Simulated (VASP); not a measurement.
Output of a VASP run:

### OSZICAR
```
       N       E                     dE             d eps       ncg     rms          rms(c)
DAV:   1     0.679002493085E+02    0.67900E+02   -0.72554E+03   696   0.117E+03
DAV:   2    -0.431002811116E+01   -0.72210E+02   -0.67642E+02   856   0.209E+02
DAV:   3    -0.788489219986E+01   -0.35749E+01   -0.35486E+01   968   0.420E+01
DAV:   4    -0.803194799110E+01   -0.14706E+00   -0.14691E+00   996   0.766E+00
DAV:   5    -0.803469742597E+01   -0.27494E-02   -0.27493E-02   940   0.961E-01    0.300E+01
DAV:   6    -0.795635554228E+01    0.78342E-01   -0.79340E-02   832   0.208E+00    0.177E+01
DAV:   7    -0.793761660931E+01    0.18739E-01   -0.10058E-01   952   0.261E+00    0.625E-01
DAV:   8    -0.793634804865E+01    0.12686E-02   -0.85952E-03   816   0.566E-01    0.192E-01
DAV:   9    -0.793643077527E+01   -0.82727E-04   -0.47411E-04   932   0.159E-01    0.490E-02
DAV:  10    -0.793643899724E+01   -0.82220E-05   -0.34448E-05   912   0.408E-02    0.255E-02
DAV:  11    -0.793644375939E+01   -0.47621E-05   -0.39312E-06   864   0.183E-02    0.564E-03
DAV:  12    -0.793644380477E+01   -0.45384E-07   -0.36017E-07   516   0.553E-03
   1 F= -.12345395E+01 E0= -.12345395E+01  d E =-.123454E+01
```

### OUTCAR
```
------------------------ aborting loop because EDIFF is reached ----------------------------------------
  FORCE on cell =-STRESS in cart. coord.  units (eV):
  Direction    XX          YY          ZZ          XY          YZ          ZX
  --------------------------------------------------------------------------------------
  Total        6.6685919      6.6685919      6.6685919      0.0000000      0.0000000      0.0000000
  in kB      199.0058844    199.0058844    199.0058844      0.0000000      0.0000000      0.0000000
  external PRESSURE =      -0.9941156 kB  Pullay stress =     200.0000000 kB
  volume of cell :       53.69
      direct lattice vectors                 reciprocal lattice vectors
     0.000000000  2.994214691  2.994214691    -0.166988694  0.166988694  0.166988694
     2.994214691  0.000000000  2.994214691     0.166988694 -0.166988694  0.166988694
     2.994214691  2.994214691  0.000000000     0.166988694  0.166988694 -0.166988694
 POSITION                                       TOTAL-FORCE (eV/Angst)
 -----------------------------------------------------------------------------------
      0.00000      0.00000      0.00000        -0.000000     -0.000000      0.000000
      2.99421      2.99421      2.99421         0.000000      0.000000     -0.000000
 -----------------------------------------------------------------------------------
    total drift:                                0.000000     -0.000000     -0.000000
  FREE ENERGIE OF THE ION-ELECTRON SYSTEM (eV)
  ---------------------------------------------------
  free  energy   TOTEN  =        -7.9364438048 eV

  energy  without entropy=       -7.9364438048  energy(sigma->0) =       -7.93644380
  enthalpy is  TOTEN    =        -1.2345395413 eV   P V=        6.7019042635

 reached required accuracy - stopping structural energy minimisation
```
(Selected blocks of OUTCAR.)

POSCAR:
```
SrTe
1
    0.0000000000     2.9942146912     2.9942146912
    2.9942146912     0.0000000000     2.9942146912
    2.9942146912     2.9942146912     0.0000000000
Sr Te
1 1
Direct
  0.0000000000   0.0000000000   1.0000000000
  0.5000000000   0.5000000000   0.5000000000
```

### Question
Reconstruct the remaining input files.

### Answer
One answer among several that fit: the input of the run itself, PBEsol GGA, plane waves, VASP's PBE PAW potentials (set 64).

**KPOINTS**
```
K-points
0
Gamma
  8 8 8
```

**INCAR**
```
! general
SYSTEM   =  SrTe
PREC     =  Accurate
ENCUT    =  500
LREAL    =  .False.   ! projection in real space or not
LASPH    =  .True.

! electronic loop
EDIFF    =  1E-6   ! SCF stop (eV)
NELM     =  100
ALGO     =  Normal
LMAXMIX  =  4   ! l cut-off of mixed one-centre charges

! smearing
ISMEAR   =  0
SIGMA    =  0.05   ! width (eV)

! functional
GGA      =  PS

! ions
IBRION   =  2
NSW      =  40   ! most ionic steps
ISIF     =  3   ! ions, shape and volume
EDIFFG   =  -0.02
PSTRESS  =  200

! output
LWAVE    =  .False.
LCHARG   =  .False.
```

POTCAR, in this order: Sr_sv Te (PBE.64 set). Program: vasp_std.

The compound is SrTe in the rock salt structure. It was relaxed first under an external pressure of 20 GPa.
